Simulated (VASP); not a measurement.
OSZICAR of a VASP run on NbN (rock salt):

File OSZICAR:
```
       N       E                     dE             d eps       ncg     rms          rms(c)
DAV:   1     0.171360127458E+03    0.17136E+03   -0.10546E+04  3778   0.146E+03
DAV:   2    -0.137348472574E+02   -0.18509E+03   -0.17939E+03  4417   0.504E+02
DAV:   3    -0.233501730797E+02   -0.96153E+01   -0.93855E+01  5182   0.997E+01
DAV:   4    -0.239583950275E+02   -0.60822E+00   -0.60576E+00  5846   0.249E+01
DAV:   5    -0.239762969132E+02   -0.17902E-01   -0.17878E-01  5352   0.334E+00    0.130E+01
DAV:   6    -0.206739194408E+02    0.33024E+01   -0.15714E+01  6089   0.386E+01    0.461E+00
DAV:   7    -0.205363803057E+02    0.13754E+00   -0.80406E-01  5462   0.101E+01    0.280E+00
DAV:   8    -0.205256353017E+02    0.10745E-01   -0.17360E-01  5180   0.455E+00    0.855E-01
DAV:   9    -0.205217548007E+02    0.38805E-02   -0.35236E-02  5139   0.190E+00    0.454E-01
DAV:  10    -0.205219475298E+02   -0.19273E-03   -0.22557E-03  5554   0.609E-01    0.169E-01
DAV:  11    -0.205218523927E+02    0.95137E-04   -0.71359E-04  4757   0.265E-01    0.363E-02
DAV:  12    -0.205218496732E+02    0.27194E-05   -0.39453E-05  5127   0.790E-02    0.763E-03
DAV:  13    -0.205218500783E+02   -0.40510E-06   -0.26569E-06  6049   0.209E-02    0.830E-03
DAV:  14    -0.205218506999E+02   -0.62155E-06   -0.35594E-07  4350   0.870E-03    0.211E-03
DAV:  15    -0.205218505350E+02    0.16485E-06   -0.36511E-08  2435   0.320E-03    0.434E-04
DAV:  16    -0.205218504897E+02    0.45372E-07   -0.64801E-09  2235   0.109E-03
   1 F= -.21548903E+02 E0= -.21548903E+02  d E =0.000000E+00
```

**Question.** Which electronic solver shows in the log?

**Answer.** It is blocked Davidson (ALGO = Normal, or the opening steps of other solvers). The INCAR had ALGO = Normal.

**Question.** Can the final energy be trusted as converged?

**Answer.** The calculation finished and met its thresholds. It stopped with EDIFF = 1E-7, NELM = 100 (PBE GGA with D3 dispersion (Becke-Johnson damping), plane waves, VASP's PBE PAW potentials (set 64)).

The compound is NbN in the rock salt structure, the cubic δ form, which competes with hexagonal ones. It was relaxed first. VASP warned that the highest band is occupied, so more bands are needed.
